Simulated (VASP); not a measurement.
These are PBE GGA, VASP's PBE PAW potentials (set 64) (plane waves; VASP) values and carry that method's errors.

Input for VASP

File POSCAR:
```
Ba(ZnAs)2
1
   -2.0537850000     2.0537850000     6.8109750000
    2.0537850000    -2.0537850000     6.8109750000
    2.0537850000     2.0537850000    -6.8109750000
Ba Zn As
1 2 2
Direct
  0.0000000000   0.0000000000   0.0000000000
  0.7500000000   0.2500000000   0.5000000000
  0.2500000000   0.7500000000   0.5000000000
  0.6386100000   0.6386100000   0.0000000000
  0.3613900000   0.3613900000   0.0000000000
```

### INCAR
```
# general
SYSTEM  = Ba(ZnAs)2
PREC    = Accurate
ENCUT   = 400   # plane-wave cut-off (eV)
LREAL   = F   # projection in real space or not
LASPH   = T   # aspherical one-centre terms

# electronic loop
EDIFF   = 1E-6
NELM    = 100
ALGO    = Normal
LMAXMIX = 4   # l cut-off of mixed one-centre charges

# smearing
ISMEAR  = 1
SIGMA   = 0.1   # width (eV)

# functional
GGA     = PE   # PBE

# ions
ISIF    = 2

# output
LWAVE   = F
LCHARG  = F
```

KPOINTS:
```
kpoints
0
M
2 2 2
```

POTCAR, in this order: Ba_sv Zn As (PBE.64 set). Program: vasp_std.

Problem. Estimate the energy per atom (σ→0), pressure.

Solution. 
```yaml
energy per atom (σ→0): -3.032 eV/atom
pressure: 3.55 GPa
```

### OSZICAR
```
...
DAV:   7    -0.151553350509E+02    0.13668E-01   -0.18875E+00   164   0.956E+00    0.289E+00
DAV:   8    -0.151561198719E+02   -0.78482E-03   -0.54716E-02   204   0.198E+00    0.109E+00
DAV:   9    -0.151573618363E+02   -0.12420E-02   -0.92996E-03   194   0.125E+00    0.140E-01
DAV:  10    -0.151579650897E+02   -0.60325E-03   -0.16352E-03   170   0.259E-01    0.827E-02
DAV:  11    -0.151582357547E+02   -0.27067E-03   -0.38334E-04   178   0.148E-01    0.213E-02
DAV:  12    -0.151582465141E+02   -0.10759E-04   -0.89061E-05   206   0.971E-02    0.595E-03
DAV:  13    -0.151582472862E+02   -0.77211E-06   -0.79113E-06   164   0.186E-02
   1 F= -.15158247E+02 E0= -.15158526E+02  d E =0.836273E-03
```

The structure comes from a computed database's BaZn2As2 entry (I4/mmm); how it stands against other phases isn't given here. The cell was not relaxed at this level. The k-mesh is coarse (spacing up to 1.08 per Å, 2π included), so the numbers may not be converged in it. The run is one of a series of settings (KPOINTS 2×2×2 Monkhorst-Pack mesh against the base run), some of them coarse on purpose.
